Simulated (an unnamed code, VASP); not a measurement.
**Cross-check of GaSb between VASP and the unnamed code**

Wanted: the spread between two codes on one cell, functional and k mesh. The cell is taken from a series of runs on this material, whose earlier steps may have relaxed, scaled, displaced or heated it; both programs get it as it stands.

Method: plane waves, with VASP 6.6.1 beside it; LDA, in the unnamed code.

**1. Starting point**

It takes space group F-43m (No. 216, cubic). Conventional cell: a = 6.048 Å, b = 6.048 Å, c = 6.048 Å, α = 90.00°, β = 90.00°, γ = 90.00°. Nearest to Ga lie 4 Sb at 2.62 Å. Nearest to Sb lie 4 Ga at 2.62 Å. Farther neighbours are not listed.

**2. The unnamed code: relaxation of cell and atoms, LDA**

The unnamed code runs on its PAW soft_1 files.

The relaxed volume is the usual yardstick between codes: in a stiff, nearly cubic crystal its relative difference is about their pressure difference at one cell divided by the bulk modulus.

Contents of input.yaml:

```yaml
crystal:
  lattice:
    - [6.0482390758, 0.0, 0.0]
    - [0.0, 6.0482390758, 0.0]
    - [0.0, 0.0, 6.0482390758]
  atoms:
    - { symbol: Ga, position: [0.0, 0.0, 0.0] }
    - { symbol: Ga, position: [0.5, 0.5, 0.0] }
    - { symbol: Ga, position: [0.5, 0.0, 0.5] }
    - { symbol: Ga, position: [0.0, 0.5, 0.5] }
    - { symbol: Sb, position: [0.25, 0.25, 0.25] }
    - { symbol: Sb, position: [0.75, 0.75, 0.25] }
    - { symbol: Sb, position: [0.75, 0.25, 0.75] }
    - { symbol: Sb, position: [0.25, 0.75, 0.75] }
kpoints:
  mp_grid: { grid: [6, 6, 6] }
hamiltonian:
  xc: lda
  pseudopotentials: { kind: paw, paw: { folder: soft_1 }, xc_functional: pbe }
scf:
  occupations: { method: gaussian, width: 0.02 }
output:
  forces: true
  stress: true
  eigenvalues: true
relax:
  adjacent_minimum: "off"
  f_tol: 0.001
  max_steps: 60
  cell: { stress_tol: 0.01 }
```

Started as:

```console
$ dft run input.yaml --threads 4 --pin off --max-ram 16384MiB --backend cpu --events-out ev --progress --plain --runs-dir out
```

Numbers of over 12 decimals in the logs are rounded to 6 here.

Log:

```text
Engine: dft, aarch64-unknown-linux-gnu
Pseudopotentials: kind: paw
Pseudopotential: Ga, paw, valence charge 13, recommended cutoff 420 eV (normal), soft_1/Ga.paw
Pseudopotential: Sb, paw, valence charge 15, recommended cutoff 420 eV (normal), soft_1/Sb.paw
Functional definition: SPW92
  exchange = slater_x
  correlation = pw_c
Crystal: 8 atoms, lattice volume = 221.252 Å³
Basis set: ecut = 420 eV, 4385 PW (Γ)
Bands: 68, of which v1, the nominal top of the filled ones, is band 56 counted from 1 (55 counted from 0)
Symmetry: 96 space group operations
Space group: F-43m (ITA 216), of the structure as read, at distance tolerance 6.0e-5 Å
k-points: 20 of 216 (time reversal used)
Non-local potential: Ga, projectors of the file, l = 0: 2, l = 1: 2, l = 2: 3, l = 3: 1
Non-local potential: Sb, projectors of the file, l = 0: 2, l = 1: 2, l = 2: 2, l = 3: 1
PAW form: soft (Blöchl's): semilocal exchange-correlation on the pseudo side does not see the compensation charge
PAW frozen core: Ga, regenerated for the run's functional, and the local potential with it (the file was generated under x = pbe(κ = 0.804, μ = 0.219515), c = pbe(β = 0.066725))
PAW frozen core: Sb, regenerated for the run's functional, and the local potential with it (the file was generated under x = pbe(κ = 0.804, μ = 0.219515), c = pbe(β = 0.066725))
PAW one-centre angular grid: Ga, 590 points (default); XC on 64 Gauss nodes
PAW one-centre angular grid: Sb, 590 points (default); XC on 64 Gauss nodes
Initial density: superposition of atomic densities (chi_scale 0.1, normalization cell, long waves kept (reshape's long-wave potential 0.00 eV rms))
Initial wavefunctions: pseudopotential atomic-orbital guess
Functional: x = slater, c = lda
SCF iter   1: F=—  HF=-40173.003478 eV  |F-HF|=—  |Δ(HF+E_count)|=         —  Δρ=3.16e-2  dr2=1.83e0  ethr=3.10e-3  ⟨swp⟩=6.3  Hψ=4960  notcnv=0  defer=6
preconditioner: auto → Resta (q_TF=auto, 2.436 Å⁻¹)  ε∞=3.2  [insulator: Δε(μ)=0.393 eV  Ē_g=14.211 eV  σ=0.020 eV  W_gap=0.59  n_scr=56 (ndim 8)  ℏωp=21.2 eV  f_vac=0.004  D(μ)=0.80/eV (n_scr^D=0)  ε∞_Penn≈3.2]
SCF iter   2: F=—  HF=-40172.651898 eV  |F-HF|=—  |Δ(HF+E_count)|=   3.52e-1  Δρ=1.79e-2  dr2=6.14e-1  ethr=1.63e-3  ⟨swp⟩=2.0  Hψ=1689  notcnv=0  defer=130
SCF iter   3: F=—  HF=-40172.486980 eV  |F-HF|=—  |Δ(HF+E_count)|=   1.65e-1  Δρ=1.73e-3  dr2=1.08e-2  ethr=5.48e-4  ⟨swp⟩=2.1  Hψ=1658  notcnv=0  defer=130
SCF iter   4: F=—  HF=-40172.486836 eV  |F-HF|=—  |Δ(HF+E_count)|=   1.44e-4  Δρ=1.27e-3  dr2=2.63e-3  ethr=9.67e-6  ⟨swp⟩=2.0  Hψ=2460  notcnv=0  defer=130
SCF iter   5: F=—  HF=-40172.487143 eV  |F-HF|=—  |Δ(HF+E_count)|=   3.06e-4  Δρ=4.68e-4  dr2=5.65e-4  ethr=2.35e-6  ⟨swp⟩=2.0  Hψ=2059  notcnv=0  defer=130
SCF iter   6: F=—  HF=-40172.486762 eV  |F-HF|=—  |Δ(HF+E_count)|=   3.81e-4  Δρ=1.33e-4  dr2=3.48e-5  ethr=5.04e-7  ⟨swp⟩=2.0  Hψ=1950  notcnv=0  defer=130
SCF iter   7: F=—  HF=-40172.486727 eV  |F-HF|=—  |Δ(HF+E_count)|=   3.46e-5  Δρ=3.03e-5  dr2=1.34e-6  ethr=3.11e-8  ⟨swp⟩=2.0  Hψ=2018  notcnv=0  defer=130
SCF iter   8: F=-40172.486729 eV  HF=-40172.486729 eV  |F-HF|=1.12e-8  |Δ(HF+E_count)|=   1.32e-6  Δρ=3.97e-6  dr2=3.70e-8  ethr=8.93e-11  ⟨swp⟩=11.9  Hψ=7357  notcnv=0
SCF 1 converged in 8 iterations: F = -40172.486729 eV  dr2 = 3.70e-8
  greatest PAW one-centre occupation: 0.996 electrons in one spin orbital (limit 2), on the Sb atom at site 7 (counted from 0), in its partial waves of l = 2
relax step   1: F+E_penalty+E_count = -40172.48672866 eV  Δ(F+E_penalty+E_count) = +0.000e0 eV  max|allowed force component| = 9.474e-17 eV/Å  Δτ_max = 0.0000 Å  P = -0.002 GPa  Ω = 221.252 Å³  (8 SCF iters, dr2 threshold 1.00e-7 eV, accepted)
Initial density: handed on by an earlier stage of this run
Initial wavefunctions: pseudopotential atomic-orbital guess (no wavefunctions were taken with the density)
iter 1 solved again at ethr=3.41e-7 eV; its pass at ethr=3.10e-3 eV (dr2=3.82e-4 eV) is discarded
SCF iter   1: F=—  HF=-40172.486753 eV  |F-HF|=—  |Δ(HF+E_count)|=         —  Δρ=4.48e-6  dr2=4.72e-8  ethr=3.41e-7  ⟨swp⟩=3.6  Hψ=9014  notcnv=0
eigensolver tolerance schedule: the retry pair's looser diagonalisation over-reported the residual by 8075.45 of it (diagonalisation noise at 7.88 of the residual, at the tolerance the schedule requests for it); recorded, not acted on — ethr = c·dr2/N_el stays at c = 1.0e-1
preconditioner: auto → Resta (q_TF=auto, 2.436 Å⁻¹)  ε∞=3.3  [insulator: Δε(μ)=0.072 eV  Ē_g=13.970 eV  σ=0.020 eV  W_gap=0.99  n_scr=56 (ndim 8)  ℏωp=21.2 eV  f_vac=0.068  D(μ)=0.04/eV (n_scr^D=0)  ε∞_Penn≈3.3]
SCF iter   2: F=—  HF=-40172.486729 eV  |F-HF|=—  |Δ(HF+E_count)|=   2.45e-5  Δρ=2.73e-6  dr2=1.02e-8  ethr=4.22e-11  ⟨swp⟩=3.2  Hψ=3354  notcnv=0
SCF iter   3: F=—  HF=-40172.486729 eV  |F-HF|=—  |Δ(HF+E_count)|=   1.87e-9  Δρ=1.53e-6  dr2=4.32e-9  ethr=9.08e-12  ⟨swp⟩=2.0  Hψ=1755  notcnv=0
SCF iter   4: F=—  HF=-40172.486729 eV  |F-HF|=—  |Δ(HF+E_count)|=   1.95e-9  Δρ=4.00e-7  dr2=4.68e-10  ethr=3.85e-12  ⟨swp⟩=3.0  Hψ=2333  notcnv=0
SCF iter   5: F=—  HF=-40172.486729 eV  |F-HF|=—  |Δ(HF+E_count)|=  2.33e-10  Δρ=2.40e-7  dr2=1.12e-10  ethr=1.00e-12  ⟨swp⟩=2.1  Hψ=2461  notcnv=0
SCF iter   6: F=—  HF=-40172.486729 eV  |F-HF|=—  |Δ(HF+E_count)|=  1.46e-11  Δρ=5.44e-8  dr2=7.83e-12  ethr=1.00e-12  ⟨swp⟩=1.0  Hψ=1355  notcnv=0
SCF iter   7: F=-40172.486729 eV  HF=-40172.486729 eV  |F-HF|=0.00e0  |Δ(HF+E_count)|=    0.00e0  Δρ=1.78e-8  dr2=4.05e-13  ethr=1.00e-12  ⟨swp⟩=5.9  Hψ=5669  notcnv=0
SCF 2 converged in 7 iterations: F = -40172.486729 eV  dr2 = 4.05e-13
relax step   2: F+E_penalty+E_count = -40172.48672868 eV  Δ(F+E_penalty+E_count) = -1.273e-8 eV  max|allowed force component| = 6.579e-17 eV/Å  Δτ_max = 0.0000 Å  P = -0.002 GPa  Ω = 221.252 Å³  stress off target by 1.59e-3 GPa  SCF on the basis re-selected at this cell (its energy is not comparable with the rows above)  (7 SCF iters)
basis re-selected at this cell: Δ(F+E_penalty+E_count) = -1.273e-8 eV, ΔP = -0.000 GPa vs the last step (what re-selecting the basis moved, of the pressure what is left beyond the Pulay correction that the steps carried, after the strain that the cell walked since its last selection, with what the two solves' SCF thresholds leave and, on support functions, any second-order correction that the steps lacked; it is no m [...]
SCF converged after 7 iterations
Free energy (F): -40172.486729 eV
Harris-Foulkes:  -40172.486729 eV  (|F-HF|=0.00e0)
Internal energy: -40172.486722 eV  (E = F + TS)
E sigma→0 (E₀):  -40172.486725 eV
Entropy (-TS):   -0.000007 eV (-0.001 meV/atom)
Fermi energy:    7.993539 eV
--- Per-component energies (eV) ---
  E_band       = -1026.605531
  E_kinetic    = 1111.233427
  E_local      = -13368.578688  (includes V_loc(G=0)·N_el)
  E_nonlocal   = 1212.122349
  E_hartree    = 6846.900036
  E_xc         = -646.250177
  E_vxc        = -590.678835  (∫ρ·V_xc dr)
  E_paw        = -25246.325554  (= ΣΔE_a)
  E_vpaw       = -3084.503472  (= ΣTr[D̂ρ^β])
  E_aug_tail   = -0.000396  (compensation charges beyond the density's cutoff)
  E_ewald      = -10090.736887
  E_core_change = 9.149169  (= ΣΔE_core)
  E_smearing   = -0.000007  (= −TS)
  E_closure    = 0.000000  (closes the sum)
  Σ components = -40172.486729   (vs F -40172.486729, Δ=0.00e0)
--- Forces (eV/Å), atoms counted from 1 ---
  atom   1  Ga    -0.00000000    -0.00000000     0.00000000
  atom   2  Ga    -0.00000000     0.00000000    -0.00000000
  atom   3  Ga    -0.00000000     0.00000000    -0.00000000
  atom   4  Ga    -0.00000000    -0.00000000     0.00000000
  atom   5  Sb     0.00000000    -0.00000000    -0.00000000
  atom   6  Sb     0.00000000    -0.00000000    -0.00000000
  atom   7  Sb     0.00000000     0.00000000    -0.00000000
  atom   8  Sb     0.00000000    -0.00000000    -0.00000000
  max |Σ_I F_I| component: 3.90e-16 eV/Å
--- Stress (GPa, compression-positive) ---
       -0.001589       0.000000       0.000000
        0.000000      -0.001589      -0.000000
        0.000000      -0.000000      -0.001589
  P = ⅓ Tr σ = -0.0016 GPa (-0.016 kbar)
--- Band table (eV; the first three rows and the last of 20) ---
  k-point 0: bands = [... 52 lower, 5.2660, 7.9550, 7.9550, 7.9550, 8.0267, 8.7638, 8.7638, 8.7638, ... 8 higher]
  k-point 1: bands = [... 52 lower, 5.3747, 6.5674, 7.5809, 7.5809, 8.7141, 9.2783, 9.2783, 9.3028, ... 8 higher]
  k-point 2: bands = [... 52 lower, 5.6956, 5.6956, 6.8770, 6.8770, 8.8132, 9.5678, 9.9851, 10.4958, ... 8 higher]
  k-point 19: bands = [... 52 lower, 6.7496, 6.7496, 6.7496, 6.7496, 8.3124, 8.3124, 8.3124, 8.3124, ... 8 higher]
--- Relaxed structure (1 steps of the walk, 1 accepted, 1 SCFs on fresh bases) ---
  F+E_penalty+E_count = -40172.48672868 eV   max|allowed force component| = 6.579e-17 eV/Å   (the final SCF, on the basis selected at the relaxed cell)
  cell:  # Å, volume = 221.2518 Å³
    - [6.0482390758, 0.0, 0.0]
    - [0.0, 6.0482390758, 0.0]
    - [0.0, 0.0, 6.0482390758]
  atoms:
    - { symbol: Ga, position: [0.0, 0.0, 0.0] }
    - { symbol: Ga, position: [0.5, 0.5, 0.0] }
    - { symbol: Ga, position: [0.5, 0.0, 0.5] }
    - { symbol: Ga, position: [0.0, 0.5, 0.5] }
    - { symbol: Sb, position: [0.25, 0.25, 0.25] }
    - { symbol: Sb, position: [0.750000, 0.750000, 0.25] }
    - { symbol: Sb, position: [0.750000, 0.25, 0.750000] }
    - { symbol: Sb, position: [0.25, 0.750000, 0.750000] }
```

The job ended after 20 s (4 threads of Arm Neoverse V1, shared host; peak memory 0.74 GiB).

[end of part 1 of 2]

[Lines on the potential files, build, host, timing and source positions are cut from VASP's logs without a mark.]

[Logs are printed without paths, hosts, clocks, repeated set-up lines and the standing remarks that a program may print on its own settings, such as how far it seeks lower states.]

[Hosts, paths, dates, database ids (printed as entryN), source tags and the programs' standing remarks are cut or masked in the printed files.]

[VASP runs that did not converge can be left out without a line of their own.]
